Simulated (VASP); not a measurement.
Given:

```xyz
6
Lattice="3.8615 0.0000 0.0000 0.0000 3.8615 0.0000 0.0000 0.0000 5.8823" Properties=species:S:1:pos:R:3 pbc="T T T"
Ce     1.9307     0.0000     1.2441
Ce     0.0000     1.9307     4.6382
O      1.9307     1.9307     0.0000
O      0.0000     0.0000     0.0000
F      1.9307     0.0000     3.6207
F      0.0000     1.9307     2.2617
```

Method: PBEsol GGA, VASP's PBE PAW potentials (set 64) (plane waves; VASP). Settings: 520 eV cut-off, 9×9×6 Γ-centred mesh, tetrahedra with Blöchl corrections, potentials Ce O F.

The cores are frozen, which limits the accuracy of field gradients. The run starts ferromagnetic, with 0.9 μB on each Ce. It has no Hubbard U and no spin–orbit coupling, so plain PBEsol spreads out Ce³⁺'s 4f electron too much. The gradient at Ce depends strongly on how the 4f orbitals fill, and is this level's value rather than a guide to measurement.

Question: Give the principal components of the electric field gradient (V/Å²) and the asymmetry η at each nucleus.

Answer: 
```
atom   Vxx   Vyy    Vzz     η
----  ----  ----  -----  ----
Ce1   49.6  49.6  -99.2  0.00
Ce2   49.6  49.6  -99.2  0.00
O3    -2.5  -2.5    5.1  0.00
O4    -2.5  -2.5    5.1  0.00
F5     7.0   7.0  -14.1  0.00
F6     7.0   7.0  -14.1  0.00
```

The structure comes from a computed database's CeOF entry (P4/nmm); how it stands against other phases isn't given here. It was relaxed first, which changed the volume by -6 %.
